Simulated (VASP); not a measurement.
# LiMg in VASP: further runs, part 2 of 2

VASP 6.6.1. The steps go on from the part before.

**4. Relaxation of cell and atoms, r2SCAN, target pressure 20 GPa, at which the enthalpy is minimised**

This run uses another cell than the first one, of 18.80 Å³/atom.

Contents of POSCAR:

```
LiMg
1.0
    3.3500000000      0.0000000000      0.0000000000
    0.0000000000      3.3500000000      0.0000000000
    0.0000000000      0.0000000000      3.3500000000
Li Mg
1 1
Direct
    0.0000000000      0.0000000000      0.0000000000
    0.5000000000      0.5000000000      0.5000000000
```

Contents of INCAR.step1:

```
PREC = Accurate
ENCUT = 600
ISMEAR = -1
SIGMA = 0.05
LREAL = False
LASPH = True
NELM = 60
GGA = PE
ALGO = Normal
EDIFF = 1E-4
LWAVE = True
LCHARG = False
```

Contents of INCAR.step2:

```
PREC = Accurate
ENCUT = 600
EDIFF = 1E-6
ISMEAR = -1
SIGMA = 0.05
LREAL = False
LASPH = True
NELM = 60
ALGO = Normal
ISIF = 3
LWAVE = False
LCHARG = False
METAGGA = R2SCAN
LMIXTAU = True
IBRION = 2
NSW = 80
EDIFFG = -0.03
PSTRESS = 200.0
ISTART = 1
```

Contents of KPOINTS:

```
regular mesh
0
Gamma
  12 12 12
```

Potentials or basis: VASP PAW PBE potentials, release 64 (Li_sv, Mg).

Command:

```
cat potpaw_PBE.64/Li_sv/POTCAR potpaw_PBE.64/Mg/POTCAR > POTCAR
cp INCAR.step1 INCAR
mpirun -np 1 vasp_std > vasp.out
cp INCAR.step2 INCAR
mpirun -np 1 vasp_std > vasp.out
```

OUTCAR:

```text
PREC = Accurate
   ENCUT = 600
   EDIFF = 1E-6
   ISMEAR = -1
   LREAL = False
   LASPH = True
   NELM = 60
   ISIF = 3
   METAGGA = R2SCAN
   IBRION = 2
   NSW = 80
   EDIFFG = -0.03
   PSTRESS = 200.0
   ISTART = 1

 ion  position               nearest neighbor table
   1  0.000  0.000  0.000-   2 2.90   2 2.90   2 2.90   2 2.90   2 2.90   2 2.90   2 2.90   2 2.90

   2  0.500  0.500  0.500-   1 2.90   1 2.90   1 2.90   1 2.90   1 2.90   1 2.90   1 2.90   1 2.90

  LATTYP: Found a simple cubic cell.
 ALAT       =     3.3500000000

  Lattice vectors:

 A1 = (   3.3500000000,   0.0000000000,   0.0000000000)
 A2 = (   0.0000000000,   3.3500000000,   0.0000000000)
 A3 = (   0.0000000000,   0.0000000000,   3.3500000000)

Analysis of symmetry for initial positions (statically):
=====================================================================
 Subroutine PRICEL returns:
 Original cell was already a primitive cell.

 Routine SETGRP: Setting up the symmetry group for a
 simple cubic supercell.

 Subroutine GETGRP returns: Found 48 space group operations
 (whereof 48 operations were pure point group operations)
 out of a pool of 48 trial point group operations.

The static configuration has the point symmetry O_h .

Analysis of symmetry for dynamics (positions and initial velocities):
=====================================================================
[... 139 lines left out ...]
   LEPSILON=     F    determine dielectric tensor
   LRPA    =     F    only Hartree local field effects (RPA)
 conjugate gradient relaxation of ions
 non-spin polarized calculation
  energy-cutoff  :      600.00
  volume of cell :       37.60
 maximum number of plane-waves:      1328
 NGX is ok and might be reduce to    28
   NGX = 13   NGY = 13   NGZ = 13

--------------------------------------- Ionic step        1  -------------------------------------------

 number of electron       4.9999989 magnetization

 Free energy of the ion-electron system (eV)
  ---------------------------------------------------
  ext. energy  EPLUGINS =         0.00000000
  ---------------------------------------------------
  free energy    TOTEN  =        -6.63492751 eV

  energy without entropy =       -6.62915794  energy(sigma->0) =       -6.63204272

 E-fermi :   2.0662     XC(G=0):  -8.7752

 val. band max:        2.0229167437   @ k =   0.5000   0.3333   0.3333
 cond. band min:       2.1442984597   @ k =   0.3333   0.3333   0.0000
 fundamental gap:      0.1213817161
 Fermi energy:         2.0661874857

 k-point     1 :       0.0000    0.0000    0.0000
  band No.  band energies     occupation
      1     -45.4419      2.00000
      2      -4.0380      2.00000
      3       7.8762      0.00000
      4       7.8762      0.00000
      5       7.8762      0.00000
      6       8.4495      0.00000
[... 282 lines left out ...]
--------------------------------------- Ionic step        3  -------------------------------------------

 number of electron       5.0000003 magnetization

 Free energy of the ion-electron system (eV)
  ---------------------------------------------------
  ext. energy  EPLUGINS =         0.00000000
  ---------------------------------------------------
  free energy    TOTEN  =        -6.06503242 eV

  energy without entropy =       -6.05937684  energy(sigma->0) =       -6.06220463

 E-fermi :   3.5803     XC(G=0):  -9.8037

 val. band max:        3.5694750609   @ k =   0.3333   0.1667   0.0833
 cond. band min:       3.5870618736   @ k =   0.3333   0.3333   0.0000
 fundamental gap:      0.0175868127
 Fermi energy:         3.5802929531

 k-point     1 :       0.0000    0.0000    0.0000
  band No.  band energies     occupation
      1     -43.7094      2.00000
      2      -3.3825      2.00000
      3      10.7426      0.00000
      4      10.7621      0.00000
      5      10.7621      0.00000
      6      10.7621      0.00000
[... 240 lines left out ...]
  energy  without entropy=       -6.0593768427  energy(sigma->0) =       -6.06220463

  enthalpy is  TOTEN    =        -2.6087891083 eV   P V=        3.4562433155

 reached required accuracy - stopping structural energy minimisation
```

OUTCAR.step1:

```text
PREC = Accurate
   ENCUT = 600
   ISMEAR = -1
   LREAL = False
   LASPH = True
[... 438 lines left out ...]
      0.00000      0.00000      0.00000         0.000000      0.000000      0.000000
      1.67500      1.67500      1.67500         0.000000      0.000000      0.000000
 -----------------------------------------------------------------------------------
    total drift:                               -0.000000     -0.000000     -0.000000

  FREE ENERGIE OF THE ION-ELECTRON SYSTEM (eV)
  ---------------------------------------------------
  free  energy   TOTEN  =        -3.5215648457 eV

  energy  without entropy=       -3.5151937390  energy(sigma->0) =       -3.51837929
```

OSZICAR.step1:

```text
N       E                     dE             d eps       ncg     rms          rms(c)
DAV:   1     0.233028887114E+01    0.23303E+01   -0.14450E+03  1008   0.675E+02
DAV:   2    -0.324523835805E+01   -0.55755E+01   -0.52642E+01  1350   0.767E+01
DAV:   3    -0.356144572726E+01   -0.31621E+00   -0.30947E+00  1482   0.143E+01
DAV:   4    -0.357502972155E+01   -0.13584E-01   -0.13580E-01  1362   0.275E+00
DAV:   5    -0.357519490232E+01   -0.16518E-03   -0.16518E-03  1482   0.292E-01    0.887E-01
DAV:   6    -0.354371541944E+01    0.31479E-01   -0.10722E-02  1326   0.505E-01    0.555E-01
DAV:   7    -0.352150743603E+01    0.22208E-01   -0.33847E-02  1356   0.860E-01    0.468E-02
DAV:   8    -0.352156484566E+01   -0.57410E-04   -0.61583E-04  1254   0.243E-01
   1 F= -.35215648E+01 E0= -.35183793E+01  d E =-.637111E-02
```

Run time: 6 min. Hardware: 1 thread of AMD EPYC 7R43 (Zen 3), shared host; peak memory 0.15 GiB.

Results:

```
Free energy                                                : -6.0650 eV
Relaxed volume                                             : 13.84 Å³/atom
Relaxed cell                                               : a = 3.025 Å, b = 3.025 Å, c = 3.025 Å, α = 90.00°, β = 90.00°, γ = 90.00°
Space group after relaxing (to 0.1 Å)                      : Pm-3m (No. 221)
Energy change on relaxing (the run minimises the enthalpy) : +284.9 meV/atom
Ionic steps                                                : 3
Pressure after relaxing                                    : 20.3 GPa
Band gap on the k mesh                                     : zero (an odd number of electrons rules out a gap without spin polarisation)
```

Step by step:
| step | energy change (eV) | largest force (eV/Å) | pressure (GPa) | volume (Å³) |
| --- | --- | --- | --- | --- |
| 1 | 0.0000 | 0.0000 | 1.79 | 37.60 |
| 2 | 0.6421 | 0.0000 | 21.98 | 27.13 |
| 3 | 0.5699 | 0.0000 | 20.33 | 27.69 |

Final structure:
```xyz
2
Lattice="3.0253 0.0000 0.0000 0.0000 3.0253 0.0000 0.0000 0.0000 3.0253" Properties=species:S:1:pos:R:3 pbc="T T T"
Li    0.0000    0.0000    0.0000
Mg    1.5126    1.5126    1.5126
```

Caveat: the cutoff is under 1.25 times the usual one of these potentials, so pressure, stress and relaxed cells hold a basis-set (Pulay) error; the cell is relaxed towards a set pressure, so the run minimises the enthalpy, not the energy; the volume moved by over 15 % at a fixed basis, so the end points are rough; the PAW data sets were made with another functional, which shifts forces and pressure a little.

**5. The runs side by side**

| task | cell | k mesh | cutoff (eV) | gap on the mesh (eV) | pressure (GPa) |
| --- | --- | --- | --- | --- | --- |
| single point | a = 3.436, b = 3.436, c = 3.415 Å, 2 atoms | 13 × 13 × 10 | 520 | none | - |
| relaxation of cell and atoms | relaxed from a = 3.350 Å, 2 atoms | 12 × 12 × 12 | 600 | none | 0.0 |
| relaxation of cell and atoms | relaxed to 20 GPa from a = 3.350 Å, 2 atoms | 12 × 12 × 12 | 600 | none | 20.3 |

Alike in all rows: level r2SCAN; potentials or basis VASP PAW PBE potentials, release 64 (Li_sv, Mg); no spin polarisation; smearing fermi-dirac 0.05 eV.

Caveats: the cutoff is under 1.25 times the usual one of these potentials, so pressure, stress and relaxed cells hold a basis-set (Pulay) error; the PAW data sets were made with another functional, which shifts forces and pressure a little; the cell is relaxed towards a set pressure, so the run minimises the enthalpy, not the energy (at least some runs); the volume moved by over 15 % at a fixed basis, so the end points are rough (at least some runs).

Total energies depend on the potentials used, so only differences within one code and one set of settings carry meaning.
